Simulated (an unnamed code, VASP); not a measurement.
# Ta2CF2 (Ta2CF2 MXene bilayer, AA): VASP beside the unnamed code, part 2 of 2

One calculation is typed for both programs; each brings its own data sets. How far apart do they land? Of the first pair: The structure shown is the start of the unnamed-code relaxation below; VASP solves that cell, so the two are compared at the walk's first step.

VASP 6.6.1 and the unnamed code.

So far: Set-up; the unnamed code: relaxation, PBE with D3(BJ).

## Step 3: VASP: single point, PBE with D3(BJ), start cell, pair 1

Level of this step: PBE with D3(BJ); plane waves and PAW (F, Ta_pv, C) (VASP).

The same cell, functional, mesh and smearing now go to VASP, with its own data sets.

Lines of VASP's logs that name or quote its potential files are left out.

File INCAR:

```
SYSTEM = Ta2CF2
PREC = Accurate
ENCUT = 520
EDIFF = 1E-06
NELM = 120
ISMEAR = -1
SIGMA = 0.05
LREAL = .FALSE.
ALGO = Normal
GGA = PE
IVDW = 12
NBANDS = 50
LASPH = .TRUE.
LORBIT = 11
LWAVE = .FALSE.
LCHARG = .FALSE.
ISIF = 2
LDIPOL = .TRUE.
IDIPOL = 3
DIPOL = 0.5 0.5 0.5
LVHAR = .TRUE.
GGA_COMPAT = .FALSE.
NELMDL = -8
KPAR = 2
```

File POSCAR:

```
Ta2CF2
1.0
    3.2260800000      0.0000000000      0.0000000000
   -1.6130400000      2.7938670000      0.0000000000
    0.0000000000      0.0000000000     54.3715000000
F Ta C
4 4 2
Direct
    0.3333333333      0.6666666667      0.3926689534
    0.6666666667      0.3333333333      0.4751708156
    0.3333333333      0.6666666667      0.5248291844
    0.6666666667      0.3333333333      0.6073310466
    0.6666666667      0.3333333333      0.4105082626
    0.3333333333      0.6666666667      0.4573315064
    0.6666666667      0.3333333333      0.5426684936
    0.3333333333      0.6666666667      0.5894917374
    0.0000000000      0.0000000000      0.4339198845
    0.0000000000      0.0000000000      0.5660801155
```

File KPOINTS:

```
Automatic mesh
0
Gamma
12 12 1
0 0 0
```

PAW data sets: F, Ta_pv and C (PBE family, release 64).

Launch:

```bash
$ mpirun -np 2 vasp_std
```

Numbers of over 12 decimals in the logs are rounded to 6 here.

Output:

```text
[banner, memory and clock lines left out]
running    2 mpi-ranks, on    1 nodes
 distrk:  each k-point on    1 cores,    2 groups
 distr:  one band on    1 cores,    1 groups

 POSCAR found type information on POSCAR F TaC
 POSCAR found :  3 types and      10 ions
 LDA part: xc-table for (Slater+PW92), standard interpolation
|                                                                             |
|           W    W    AA    RRRRR   N    N  II  N    N   GGGG   !!!           |
|           W    W   A  A   R    R  NN   N  II  NN   N  G    G  !!!           |
|           W    W  A    A  R    R  N N  N  II  N N  N  G       !!!           |
|           W WW W  AAAAAA  RRRRR   N  N N  II  N  N N  G  GGG   !            |
|           WW  WW  A    A  R   R   N   NN  II  N   NN  G    G                |
|           W    W  A    A  R    R  N    N  II  N    N   GGGG   !!!           |
|                                                                             |
|     One of the lattice vectors is very long (>50 A), but AMIN is rather     |
|     large. This can spoil convergence since charge sloshing might occur     |
|     along the long lattice vector. If problems with convergence are         |
|     observed, try to decrease AMIN to a smaller value (e.g. 0.01).          |
|     Note: This warning only applies if the self-consistency cycle is        |
|     used.                                                                   |
|                                                                             |

 POSCAR, INCAR and KPOINTS ok, starting setup
 FFT: planning ... GRIDC
 FFT: planning ... GRID_SOFT
 FFT: planning ... GRID
 WAVECAR not read
 entering main loop
       N       E                     dE             d eps       ncg     rms          rms(c)
DAV:   1     0.749746013788E+03    0.74975E+03   -0.40505E+04  2356   0.131E+03
DAV:   2    -0.140809513241E+02   -0.76383E+03   -0.74152E+03  2412   0.345E+02
DAV:   3    -0.944535093803E+02   -0.80373E+02   -0.78662E+02  2240   0.110E+02
DAV:   4    -0.974413967798E+02   -0.29879E+01   -0.29391E+01  2446   0.208E+01
DAV:   5    -0.975277295731E+02   -0.86333E-01   -0.85351E-01  2456   0.304E+00
DAV:   6    -0.975312857770E+02   -0.35562E-02   -0.35379E-02  2504   0.561E-01
DAV:   7    -0.975314997364E+02   -0.21396E-03   -0.21351E-03  2496   0.109E-01
DAV:   8    -0.975315188225E+02   -0.19086E-04   -0.19066E-04  2328   0.229E-02    0.430E+01
DAV:   9    -0.834635591029E+02    0.14068E+02   -0.80501E+01  2434   0.347E+01    0.180E+01
DAV:  10    -0.838422160930E+02   -0.37866E+00   -0.47295E+00  2342   0.119E+01    0.850E+00
DAV:  11    -0.915690487517E+02   -0.77268E+01   -0.42022E+01  2572   0.240E+01    0.117E+01
DAV:  12    -0.832913676039E+02    0.82777E+01   -0.11794E+01  2664   0.133E+01    0.257E+00
DAV:  13    -0.831837350548E+02    0.10763E+00   -0.23995E+00  2396   0.528E+00    0.101E+00
DAV:  14    -0.831655229945E+02    0.18212E-01   -0.16129E-01  2370   0.206E+00    0.610E-01
[...]
DAV:  24    -0.831615357906E+02   -0.64491E-04   -0.78033E-06  1904   0.139E-02    0.258E-03
DAV:  25    -0.831615762327E+02   -0.40442E-04   -0.49667E-06  1350   0.712E-03    0.171E-03
DAV:  26    -0.831615991734E+02   -0.22941E-04   -0.35067E-06  1306   0.415E-03    0.267E-03
DAV:  27    -0.831616092405E+02   -0.10067E-04   -0.15341E-06  1236   0.690E-03    0.922E-04
DAV:  28    -0.831616136547E+02   -0.44141E-05   -0.71067E-07  1188   0.288E-03    0.147E-03
DAV:  29    -0.831616163340E+02   -0.26793E-05   -0.21141E-07  1146   0.243E-03    0.628E-04
DAV:  30    -0.831616182250E+02   -0.18910E-05   -0.16572E-07  1116   0.185E-03    0.471E-04
DAV:  31    -0.831616191229E+02   -0.89796E-06   -0.40721E-08  1032   0.977E-04
   1 F= -.85501310E+02 E0= -.85473206E+02  d E =-.562079E-01
```

Hardware: 2 MPI ranks of Intel Xeon Platinum 8259CL at 2.50GHz (Skylake/Cascade Lake), shared host.

OUTCAR, selected parts (step 3):

```text
ion  position               nearest neighbor table
   1  0.333  0.667  0.393-   5 2.10   5 2.10   5 2.10
   2  0.667  0.333  0.475-   6 2.10   6 2.10   6 2.10
   3  0.333  0.667  0.525-   7 2.10   7 2.10   7 2.10
   4  0.667  0.333  0.607-   8 2.10   8 2.10   8 2.10
   5  0.667  0.333  0.411-   1 2.10   1 2.10   1 2.10   9 2.26   9 2.26   9 2.26   6 3.15   6 3.15
                             6 3.15
   6  0.333  0.667  0.457-   2 2.10   2 2.10   2 2.10   9 2.26   9 2.26   9 2.26   5 3.15   5 3.15
                             5 3.15
   7  0.667  0.333  0.543-   3 2.10   3 2.10   3 2.10  10 2.26  10 2.26  10 2.26   8 3.15   8 3.15
                             8 3.15
   8  0.333  0.667  0.589-   4 2.10   4 2.10   4 2.10  10 2.26  10 2.26  10 2.26   7 3.15   7 3.15
                             7 3.15
   9  0.000  0.000  0.434-   6 2.26   5 2.26   6 2.26   5 2.26   5 2.26   6 2.26
  10  0.000  0.000  0.566-   8 2.26   7 2.26   8 2.26   7 2.26   7 2.26   8 2.26

  LATTYP: Found a hexagonal cell.
 ALAT       =     3.2260800000
 C/A-ratio  =    16.8537358032

 Subroutine GETGRP returns: Found 12 space group operations
 (whereof 12 operations were pure point group operations)

The static configuration has the point symmetry D_3d.

 Found     19 irreducible k-points:

   k-points           NKPTS =     19   k-points in BZ     NKDIM =     19   number of bands    NBANDS=     50

   dimension x,y,z NGX =    24 NGY =   24 NGZ =  420
   dimension x,y,z NGXF=    48 NGYF=   48 NGZF=  840

   ENCUT  =  520.0 eV  38.22 Ry    6.18 a.u.   6.00  6.00101.09*2*pi/ulx,y,z

   NELECT =      80.0000    total number of electrons

 k-points in reciprocal lattice and weights: Automatic mesh
   0.00000000  0.00000000  0.00000000       0.007
   0.08333333  0.00000000  0.00000000       0.042
   0.16666667  0.00000000  0.00000000       0.042
   0.25000000  0.00000000  0.00000000       0.042
   0.33333333  0.00000000  0.00000000       0.042
   0.41666667  0.00000000  0.00000000       0.042
   0.50000000  0.00000000  0.00000000       0.021
   0.08333333  0.08333333  0.00000000       0.042
   0.16666667  0.08333333  0.00000000       0.083
[...]
0.33333333  0.25000000  0.00000000       0.083
   0.33333333  0.33333333  0.00000000       0.014

 dipolmoment           0.000000      0.000000     -0.000000 electrons x Angstroem

 average (electrostatic) potential at core
       1 -84.4088       2 -84.3421       3 -84.3421       4 -84.4088       5 -44.7361
       6 -44.7430       7 -44.7430       8 -44.7361       9 -55.7196      10 -55.7196

 E-fermi :  -0.0070

 k-point     1 :       0.0000    0.0000    0.0000
  band No.  band energies     occupation
    ...
     41      -1.0202      2.00000
     42      -0.9767      2.00000
     43      -0.3483      1.99783
     44      -0.1227      1.82002
     45      -0.0597      1.48283
     46       0.6328      0.00001
     47       0.6328      0.00001
     48       0.6369      0.00001
     49       0.6369      0.00001
     50       1.1068      0.00000

 k-point     2 :       0.0833    0.0000    0.0000
  band No.  band energies     occupation
    ...
     41      -0.8849      2.00000
     42      -0.8583      2.00000
     43      -0.3280      1.99675
     44      -0.0967      1.71474
     45      -0.0654      1.52506
     46       0.5547      0.00003
     47       0.7282      0.00000
     48       0.7324      0.00000
     49       0.9568      0.00000
     50       1.4438      0.00000

 k-point     3 :       0.1667    0.0000    0.0000
  band No.  band energies     occupation
    ...
     39      -0.6456      1.99999
     40      -0.6239      1.99999
     41      -0.6122      1.99999
     42      -0.5256      1.99994
     43      -0.1455      1.88190
     44       0.0693      0.35674
     45       0.1161      0.15698
     46       0.6284      0.00001
     47       1.0128      0.00000
     48       1.0161      0.00000
    ...

 Edisp (eV)   -2.33969

  Total       8.42242     8.42241    -4.65113    -0.00000     0.00000    -0.00000
  in kB      27.53563    27.53563   -15.20606    -0.00000     0.00000    -0.00000
  external pressure =       13.29 kB  Pullay stress =        0.00 kB

  energy-cutoff  :      520.00
  volume of cell :      490.06
      direct lattice vectors                 reciprocal lattice vectors
     3.226080000  0.000000000  0.000000000     0.309973714  0.178963422  0.000000000
    -1.613040000  2.793867000  0.000000000     0.000000000  0.357926845  0.000000000
     0.000000000  0.000000000 54.371500000     0.000000000  0.000000000  0.018391988

 POSITION                                       TOTAL-FORCE (eV/Angst)
 -----------------------------------------------------------------------------------
     -0.00000      1.86258     21.35000        -0.000000     -0.000000     -4.043911
      1.61304      0.93129     25.83575         0.000000      0.000000      3.856781
     -0.00000      1.86258     28.53575         0.000000      0.000000     -3.856781
      1.61304      0.93129     33.02150        -0.000000      0.000000      4.043911
      1.61304      0.93129     22.31995        -0.000000      0.000000      7.864794
     -0.00000      1.86258     24.86580        -0.000000     -0.000000     -7.532387
      1.61304      0.93129     29.50570         0.000000      0.000000      7.532387
     -0.00000      1.86258     32.05155         0.000000      0.000000     -7.864794
      0.00000      0.00000     23.59288         0.000000      0.000000     -0.051169
      0.00000      0.00000     30.77862         0.000000      0.000000      0.051169
 -----------------------------------------------------------------------------------
    total drift:                                0.000000     -0.000000      0.000000

  FREE ENERGIE OF THE ION-ELECTRON SYSTEM (eV)
  ---------------------------------------------------
  free  energy   TOTEN  =       -85.5013101477 eV

  energy  without entropy=      -85.4451022916  energy(sigma->0) =      -85.47320622

 vacuum level on the upper side and lower side of the slab         2.447         2.447

 total charge
# of ion       s       p       d       tot
------------------------------------------
    1        1.747   4.405   0.000   6.152
    2        1.751   4.402   0.000   6.153
    3        1.751   4.402   0.000   6.153
    4        1.747   4.405   0.000   6.152
    5        0.265   6.177   2.405   8.847
    6        0.267   6.179   2.395   8.840
    7        0.267   6.179   2.395   8.840
    8        0.265   6.177   2.405   8.847
    9        0.850   1.541   0.000   2.390
   10        0.850   1.541   0.000   2.390
--------------------------------------------------
tot          9.759  45.408   9.599  64.766

[... 3 further parts left out ...]
```

## Step 4: Side by side

Known differences besides the potentials themselves: the unnamed code cuts the interaction across the vacuum, VASP repeats the sheet with a dipole correction (LDIPOL); the data sets hold 88 valence electrons in the unnamed code (on its default PAW (the set named soft_2) files) and 80 in VASP; the cutoff is 420 eV in the unnamed code and 520 eV in VASP. Total energies have different zeros and are not compared.

Forces (eV/Å; atoms numbered as in POSCAR):

| atom | unnamed code x, y, z | VASP x, y, z |
| --- | --- | --- |
| F1 | 0.000, 0.000, -3.995 | 0.000, 0.000, -4.044 |
| F2 | 0.000, 0.000, 3.802 | 0.000, 0.000, 3.857 |
| F3 | 0.000, 0.000, -3.802 | 0.000, 0.000, -3.857 |
| F4 | 0.000, 0.000, 3.995 | 0.000, 0.000, 4.044 |
| Ta5 | 0.000, 0.000, 7.832 | 0.000, 0.000, 7.865 |
| Ta6 | 0.000, 0.000, -7.497 | 0.000, 0.000, -7.532 |
| Ta7 | 0.000, 0.000, 7.497 | 0.000, 0.000, 7.532 |
| Ta8 | 0.000, 0.000, -7.832 | 0.000, 0.000, -7.865 |
| C9 | 0.000, 0.000, -0.051 | 0.000, 0.000, -0.051 |
| C10 | 0.000, 0.000, 0.051 | 0.000, 0.000, 0.051 |

The forces differ by 23 meV/Å r.m.s., which is 0.7 % of the r.m.s. force of 3.160 eV/Å (both taken over all components). Where the cell holds vacuum, a pressure given here is an average over it and none of the material.

## Step 5: unnamed code: relaxation, PBE with D3(BJ)

This run makes the geometry at which the two programs are then compared.

The structure compared here is the end of the unnamed-code relaxation.

This is the run of step 2 again, met here at its other cell.

## Step 6: VASP: single point, PBE with D3(BJ), relaxed cell, pair 2

The same cell, functional, mesh and smearing now go to VASP, with its own data sets.

INCAR is that of step 3.

File POSCAR:

```
Ta2CF2
1.0
    3.1865412044      0.0000000000      0.0000000000
   -1.5932706022      2.7596256332      0.0000000000
    0.0000000000      0.0000000000     54.3715000670
F Ta C
4 4 2
Direct
    0.3333333333      0.6666666667      0.3886911615
    0.6666666667      0.3333333333      0.4802706844
    0.3333333333      0.6666666667      0.5197293156
    0.6666666667      0.3333333333      0.6113088385
    0.6666666667      0.3333333333      0.4145503302
    0.3333333333      0.6666666667      0.4547043877
    0.6666666667      0.3333333333      0.5452956123
    0.3333333333      0.6666666667      0.5854496698
    0.0000000000      0.0000000000      0.4346219772
    0.0000000000      0.0000000000      0.5653780228
```

KPOINTS is that of step 3.

Launch:

```bash
$ mpirun -np 2 vasp_std
```

Output:

```text
[banner, memory and clock lines left out]
running    2 mpi-ranks, on    1 nodes
[...]
LDA part: xc-table for (Slater+PW92), standard interpolation
 [... a notice as in an earlier step ...]

 POSCAR, INCAR and KPOINTS ok, starting setup
[...]
entering main loop
       N       E                     dE             d eps       ncg     rms          rms(c)
DAV:   1     0.755795262779E+03    0.75580E+03   -0.40763E+04  2340   0.132E+03
DAV:   2    -0.208191770623E+02   -0.77661E+03   -0.75897E+03  2474   0.346E+02
DAV:   3    -0.994562334538E+02   -0.78637E+02   -0.77421E+02  2220   0.107E+02
DAV:   4    -0.101996293130E+03   -0.25401E+01   -0.25098E+01  2480   0.199E+01
[...]
DAV:  27    -0.885393622928E+02   -0.45724E-05   -0.15499E-07  1302   0.126E-03    0.413E-04
DAV:  28    -0.885393636504E+02   -0.13576E-05   -0.49614E-08  1218   0.707E-04    0.255E-04
DAV:  29    -0.885393641219E+02   -0.47151E-06   -0.29370E-08  1108   0.793E-04
   1 F= -.90951203E+02 E0= -.90942099E+02  d E =-.182089E-01
```

From OUTCAR (step 6):

```text
 Edisp (eV)   -2.41184

  Total       0.28772     0.28772     0.13426     0.00000     0.00000     0.00000
  in kB       0.96413     0.96413     0.44990     0.00000     0.00000     0.00000
  external pressure =        0.79 kB  Pullay stress =        0.00 kB

 POSITION                                       TOTAL-FORCE (eV/Angst)
 -----------------------------------------------------------------------------------
     -0.00000      1.83975     21.13372         0.000000     -0.000000     -0.019067
      1.59327      0.91988     26.11304        -0.000000      0.000000      0.020668
     -0.00000      1.83975     28.25846         0.000000      0.000000     -0.020668
      1.59327      0.91988     33.23778        -0.000000      0.000000      0.019067
      1.59327      0.91988     22.53972         0.000000     -0.000000     -0.031968
     -0.00000      1.83975     24.72296         0.000000     -0.000000      0.034282
      1.59327      0.91988     29.64854         0.000000      0.000000     -0.034282
     -0.00000      1.83975     31.83178        -0.000000      0.000000      0.031968
      0.00000      0.00000     23.63105         0.000000      0.000000     -0.003709
      0.00000      0.00000     30.74045        -0.000000     -0.000000      0.003709
 -----------------------------------------------------------------------------------
    total drift:                                0.000000      0.000000     -0.000000

  FREE ENERGIE OF THE ION-ELECTRON SYSTEM (eV)
  ---------------------------------------------------
  free  energy   TOTEN  =       -90.9512030828 eV

  energy  without entropy=      -90.9329941404  energy(sigma->0) =      -90.94209861

[... 1 part as in an earlier step ...]

[... 2 further parts left out ...]
[key lines of the parts left out:]
E-fermi :  -1.1951
```

## Step 7: Comparison

What differs besides the data sets and the points named for the pairs above, as far as they apply: the data sets hold 88 valence electrons in the unnamed code (on its default PAW (the set named soft_2) files) and 80 in VASP. Total energies have different zeros and are not compared.

The largest component of a force difference here is 33 meV/Å. Where the cell holds vacuum, a pressure given here is an average over it and none of the material.

## Step 8: Other set-ups

Further runs change the set-up of one program: the unnamed code's method, potentials or start, or VASP's data sets, cutoff or form of LDA. The table gives that difference for each run.

| run | r.m.s. force difference (meV/Å) |
| --- | --- |
| as above | 14 |
| VASP with the data sets F, Ta_sv_GW and C | 12 |

## Step 9: Outcome

```
r.m.s. force difference (single point, PBE with D3(BJ), start cell, pair 1)   : 0.72 % of the r.m.s. force
r.m.s. force difference (single point, PBE with D3(BJ), relaxed cell, pair 2) : 14 meV/Å
```

What this shows: The r.m.s. force difference is 14 meV/Å (single point, PBE with D3(BJ), relaxed cell, pair 2), beyond the 12 meV/Å picked in this series as the mark of a large difference. The data sets hold unlike numbers of valence electrons (88 in the unnamed code and 80 in VASP), so part of the differences may come from the potentials. For single point, PBE with D3(BJ), relaxed cell, pair 2, no further run moves any of the tabulated differences by more than a quarter of its size. Such differences can come from data sets, numerical settings and the points named under the comparisons, not from the functional's error against experiment.

[Lines on the potential files, build, host, timing and source positions are cut from VASP's logs without a mark.]

[Logs are printed without paths, hosts, clocks, repeated set-up lines and the standing remarks that a program may print on its own settings, such as how far it seeks lower states.]

[Hosts, paths, dates, database ids (printed as entryN), source tags and the programs' standing remarks are cut or masked in the printed files.]

[VASP runs that did not converge can be left out without a line of their own.]
